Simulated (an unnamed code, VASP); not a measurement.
# Te2Pd in two plane-wave programs, part 2 of 2

One calculation is typed for both programs; each brings its own data sets. How far apart do they land? The cell is taken from a series of runs on this material, whose earlier steps may have relaxed, scaled, displaced or heated it; both programs get it as it stands.

VASP 6.6.1 and the unnamed code.

So far: Set-up; VASP: zone-centre phonons, LDA.

## Step 3: unnamed code: zone-centre phonons, LDA

Level of this step: the unnamed code beside VASP: Kohn-Sham DFT, plane waves, LDA (unnamed code).

The unnamed code runs on its PAW soft_1 files.

The same cell, functional (in two slightly different forms), mesh and smearing now go to the unnamed code, which takes its cutoff from its data sets.

Contents of input.yaml:

```yaml
crystal:
  lattice:
    - [3.6753716511, 0.0, 0.0]
    - [-1.8376858255, 3.1829652182, 0.0]
    - [0.0, 0.0, 31.0]
  atoms:
    - { symbol: Pd, position: [0.3333333333, 0.6666666667, 0.3225806452] }
    - { symbol: Te, position: [0.6666666667, 0.3333333333, 0.3744813552] }
    - { symbol: Te, position: [0.6666666667, 0.3333333333, 0.2706799352] }
  periodic: [true, true, false]
kpoints:
  mp_grid: { grid: [15, 15, 1] }
hamiltonian:
  xc: lda
  pseudopotentials: { kind: paw, paw: { folder: soft_1 }, xc_functional: pbe }
scf:
  occupations: { method: methfessel_paxton, width: 0.2 }
output:
  eigenvalues: true
phonons:
  method: dfpt
```

The run is started by

```sh
$ dft run input.yaml --threads 4 --pin off --max-ram 16384MiB --backend cpu --events-out ev --progress --plain --runs-dir out
```

Numbers of over 12 decimals in the logs are rounded to 6 here.

The log of the run:

```text
Warning: crystal.symmetry: narrowed to the stabiliser of the run's FFT grids — unitary ops 12 → 6. A phonons.method: dfpt run fills in the rows of the dynamical matrix that it does not solve by its symmetry operations, which is exact only for operations that map its FFT grids onto themselves: filled in by any other, the frequencies could depend on the order in which like atoms are typed, or, by more than the grids' own error, on where the crystal sits among the grids' points. Excluded: 6 operations. The run can therefore solve more perturbations, solve them on more k-points, or both, and cost more. [rest of the remark cut]
Engine: dft, aarch64-unknown-linux-gnu
Pseudopotentials: kind: paw
Pseudopotential: Pd, paw, valence charge 18, recommended cutoff 420 eV (normal), soft_1/Pd.paw
Pseudopotential: Te, paw, valence charge 16, recommended cutoff 420 eV (normal), soft_1/Te.paw
Functional definition: SPW92
  exchange = slater_x
  correlation = pw_c
Crystal: 3 atoms, lattice volume = 362.656 Å³
Basis set: ecut = 420 eV, 7087 PW (Γ), exchange–correlation on 50×50×432 points (8 copies of the dense FFT grid, shifted against one another)
Bands: 30, of which v1, the nominal top of the filled ones, is band 25 counted from 1 (24 counted from 0)
Symmetry: 12 space group operations
k-points: 64 of 225 (irreducible under 2 space group operations, time reversal used)
Non-local potential: Pd, projectors of the file, l = 0: 2, l = 1: 2, l = 2: 2, l = 3: 1
Non-local potential: Te, projectors of the file, l = 0: 2, l = 1: 2, l = 2: 2, l = 3: 1
PAW form: soft (Blöchl's): semilocal exchange-correlation on the pseudo side does not see the compensation charge
PAW frozen core: Pd, regenerated for the run's functional, and the local potential with it (the file was generated under x = pbe(κ = 0.804, μ = 0.219515), c = pbe(β = 0.066725))
PAW frozen core: Te, regenerated for the run's functional, and the local potential with it (the file was generated under x = pbe(κ = 0.804, μ = 0.219515), c = pbe(β = 0.066725))
PAW one-centre angular grid: Pd, 590 points (default); XC on 64 Gauss nodes
PAW one-centre angular grid: Te, 590 points (default); XC on 64 Gauss nodes
Initial density: superposition of atomic densities (neutral atoms: chi_scale 0, normalization atom)
Initial wavefunctions: pseudopotential atomic-orbital guess
Functional: x = slater, c = lda
SCF iter   1: F=—  HF=-20502.262128 eV  |F-HF|=—  |Δ(HF+E_count)|=         —  Δρ=6.26e-2  dr2=2.22e1  ethr=3.10e-3  ⟨swp⟩=16.4  Hψ=14407  notcnv=0
preconditioner: auto → LDOS  [metal: Δε(μ)=0.056 eV  Ē_g=7.879 eV  σ=0.200 eV  W_gap=0.23  n_scr=18 (ndim 8)  ℏωp=9.1 eV  f_vac=0.760  D(μ)=3.09/eV (n_scr^D=12)  β→1.0]
SCF iter   2: F=—  HF=-20499.993397 eV  |F-HF|=—  |Δ(HF+E_count)|=    2.27e0  S|Δr|=    0.00e0  Δρ=1.95e-2  dr2=3.15e0  ethr=3.10e-3  ⟨swp⟩=4.1  Hψ=5394  notcnv=0  defer=2
SCF iter   3: F=—  HF=-20499.685554 eV  |F-HF|=—  |Δ(HF+E_count)|=   3.08e-1  S|Δr|=    0.00e0  Δρ=2.22e-2  dr2=1.85e0  ethr=3.10e-3  ⟨swp⟩=4.3  Hψ=5501  notcnv=0  defer=7
SCF iter   4: F=—  HF=-20499.283454 eV  |F-HF|=—  |Δ(HF+E_count)|=   4.02e-1  S|Δr|=    0.00e0  Δρ=3.38e-3  dr2=1.59e-1  ethr=3.10e-3  ⟨swp⟩=3.7  Hψ=4677  notcnv=0  defer=7
SCF iter   5: F=—  HF=-20499.267812 eV  |F-HF|=—  |Δ(HF+E_count)|=   1.56e-2  S|Δr|=    0.00e0  Δρ=8.88e-4  dr2=6.57e-3  ethr=3.19e-4  ⟨swp⟩=2.9  Hψ=4043  notcnv=0  defer=11
SCF iter   6: F=—  HF=-20499.267846 eV  |F-HF|=—  |Δ(HF+E_count)|=   3.35e-5  S|Δr|=    0.00e0  Δρ=2.84e-4  dr2=6.55e-4  ethr=1.31e-5  ⟨swp⟩=3.2  Hψ=3461  notcnv=0  defer=11
SCF iter   7: F=—  HF=-20499.267959 eV  |F-HF|=—  |Δ(HF+E_count)|=   1.13e-4  S|Δr|=    0.00e0  Δρ=6.74e-5  dr2=4.03e-5  ethr=1.31e-6  ⟨swp⟩=3.1  Hψ=3668  notcnv=0  defer=11
SCF iter   8: F=—  HF=-20499.267959 eV  |F-HF|=—  |Δ(HF+E_count)|=   4.12e-7  S|Δr|=    0.00e0  Δρ=1.89e-5  dr2=2.16e-6  ethr=8.05e-8  ⟨swp⟩=3.3  Hψ=3495  notcnv=0  defer=11
SCF iter   9: F=—  HF=-20499.268040 eV  |F-HF|=—  |Δ(HF+E_count)|=   8.07e-5  S|Δr|=    0.00e0  Δρ=6.01e-6  dr2=1.94e-7  ethr=4.32e-9  ⟨swp⟩=3.3  Hψ=4035  notcnv=0  defer=11
SCF iter  10: F=—  HF=-20499.268040 eV  |F-HF|=—  |Δ(HF+E_count)|=   2.95e-8  S|Δr|=    0.00e0  Δρ=1.74e-6  dr2=1.41e-8  ethr=3.89e-10  ⟨swp⟩=3.0  Hψ=3867  notcnv=0  defer=11
SCF iter  11: F=—  HF=-20499.268040 eV  |F-HF|=—  |Δ(HF+E_count)|=   1.63e-8  S|Δr|=    0.00e0  Δρ=4.62e-7  dr2=7.13e-10  ethr=2.82e-11  ⟨swp⟩=3.1  Hψ=4078  notcnv=0  defer=11
SCF iter  12: F=—  HF=-20499.268040 eV  |F-HF|=—  |Δ(HF+E_count)|=   5.96e-9  S|Δr|=    0.00e0  Δρ=1.89e-7  dr2=1.28e-10  ethr=1.43e-12  ⟨swp⟩=3.3  Hψ=4586  notcnv=0  defer=11
SCF iter  13: F=—  HF=-20499.268040 eV  |F-HF|=—  |Δ(HF+E_count)|=   1.43e-9  S|Δr|=    0.00e0  Δρ=7.20e-8  dr2=2.06e-11  ethr=1.00e-12  ⟨swp⟩=3.1  Hψ=3421  notcnv=0  defer=11
SCF iter  14: F=-20499.268040 eV  HF=-20499.268040 eV  |F-HF|=5.82e-11  |Δ(HF+E_count)|=  8.55e-10  S|Δr|=    0.00e0  Δρ=2.14e-8  dr2=1.61e-12  ethr=1.00e-12  ⟨swp⟩=18.1  Hψ=14804  notcnv=0
SCF 1 converged in 14 iterations: F = -20499.268040 eV  dr2 = 1.61e-12
  greatest PAW one-centre occupation: 0.999 electrons in one spin orbital (limit 2), on the Te atom at site 2 (counted from 0), in its partial waves of l = 2
DFPT response loops at Γ: preconditioner auto → none (partly filled bands, converged f_vac=0.761); β = 0.50; Broyden in place of MSR1
SCF converged after 14 iterations
Stability not checked: this state was not tested for a lower state beside it, because cold or Methfessel-Paxton smearing, or corrected tetrahedra, fill the levels in a way that the test cannot read (fill_not_monotonic; see scf.lower_state_search)
Free energy (F): -20499.268040 eV
Harris-Foulkes:  -20499.268040 eV  (|F-HF|=5.82e-11)
Internal energy: -20499.254578 eV  (E = F + TS)
E sigma→0 (E₀):  -20499.264674 eV
Entropy (-TS):   -0.013462 eV (-4.487 meV/atom)
Fermi energy:    -4.632602 eV
--- Per-component energies (eV) ---
  E_band       = -1559.566054
  E_kinetic    = 797.347384
  E_local      = -124632.359563  (includes V_loc(G=0)·N_el)
  E_nonlocal   = 518.028992
  E_hartree    = 61680.684638
  E_xc         = -382.806850
  E_vxc        = -381.411170  (∫ρ·V_xc dr)
  E_paw        = -12718.999597  (= ΣΔE_a)
  E_vpaw       = -1222.541271  (= ΣTr[D̂ρ^β])
  E_aug_tail   = 0.000341  (compensation charges beyond the density's cutoff)
  E_ewald      = 54236.812058
  E_core_change = 2.038019  (= ΣΔE_core)
  E_smearing   = -0.013462  (= −TS)
  E_closure    = -0.000000  (closes the sum)
  Σ components = -20499.268040   (vs F -20499.268040, Δ=0.00e0)
--- Band table (eV; the first three rows and the last of 64) ---
  k-point 0: bands = [... 21 lower, -7.3655, -6.2190, -3.1524, -3.1524, -3.0349, -3.0349, -0.9819 (-0.9822°), -0.4083, ... 1 higher]
  k-point 1: bands = [... 21 lower, -7.3823, -6.1344, -3.5521, -3.3599, -3.2944, -3.0426, -0.8608 (-0.8613°), -0.3389, ... 1 higher]
  k-point 2: bands = [... 21 lower, -7.4443, -5.9310, -4.3679, -4.0714, -3.6631, -3.0640, -0.6348 (-0.6353°), -0.1440, ... 1 higher]
  k-point 63: bands = [... 21 lower, -7.8319, -7.0806, -6.7552, -5.9299, -4.5924, -3.4822, -0.6399, 1.1015, ... 1 higher]
  ° read free of the cell's end (the report's vacuum.weakly_bound_levels)
--- Phonons (Γ-DFPT): 6 representative perturbations + reference, on 64 of 225 k-points (Σ response iterations 32) ---
  ASR residual: 4.967e-5 → 0.000e0 eV/Å²; symmetrization residual: 2.834e-5 eV/Å²
  The last average, over the group as it would stand without the narrowing to the FFT grids, took up to 4.318e-6 eV/Å² of the zone centre's force constants
  ASR residual per site (eV/Å²): 4.97e-5 1.50e-5 8.59e-6
  Γ frequencies (cm⁻¹): 0.00 0.00 0.00 94.62 94.62 125.96 154.54 154.54 156.70
  non-analytic LO–TO correction: not included (Born effective charges unavailable; polar crystals: no LO–TO splitting at Γ)
```

The job ended after 3.6 min (4 threads of Arm Neoverse V1, shared host; peak memory 2.2 GiB).

## Step 4: Comparison

Known differences besides the potentials themselves: the unnamed code cuts the interaction across the vacuum, VASP repeats the sheet without a dipole correction; the data sets hold 50 valence electrons in the unnamed code (on its PAW soft_1 files) and 22 in VASP; the cutoff is 420 eV in the unnamed code and 500 eV in VASP; VASP's log shows a relativistic correction to its local exchange, the unnamed code's none. Total energies have different zeros and are not compared.

The two programs side by side:

```
                  quantity  unnamed  VASP  difference
optical mode 1 to 2 (cm⁻¹)    94.6   94.8     -0.22 %
     optical mode 3 (cm⁻¹)   126.0  126.7     -0.56 %
optical mode 4 to 5 (cm⁻¹)   154.5  155.2     -0.46 %
     optical mode 6 (cm⁻¹)   156.7  157.1     -0.27 %
```

Modes are paired by rising frequency, not by their patterns, so a pair may set unlike modes beside each other; they are those without the splitting of longitudinal modes. Where the cell holds vacuum, a pressure given here is an average over it and none of the material.

## Step 5: What came out

| Quantity | Value |
| --- | --- |
| r.m.s. difference of the optical zone-centre modes, each program's sorted by frequency (zone-centre phonons, LDA) | 0.54 cm⁻¹ |
| difference in optical mode 3 (zone-centre phonons, LDA) | -0.6 % |

The r.m.s. difference of the optical zone-centre modes, each program's sorted by frequency is 0.54 cm⁻¹ (zone-centre phonons, LDA). The data sets hold unlike numbers of valence electrons (50 in the unnamed code and 22 in VASP), so part of the differences may come from the potentials. Among the rows given in per cent, the largest difference of the zone-centre phonons, LDA pair is in optical mode 3, -0.6 %. How closely two codes agree says nothing of how well the functional describes the real material.

[Lines on the potential files, build, host, timing and source positions are cut from VASP's logs without a mark.]

[Logs are printed without paths, hosts, clocks, repeated set-up lines and the standing remarks that a program may print on its own settings, such as how far it seeks lower states.]

[Hosts, paths, dates, database ids (printed as entryN), source tags and the programs' standing remarks are cut or masked in the printed files.]

[VASP runs that did not converge can be left out without a line of their own.]
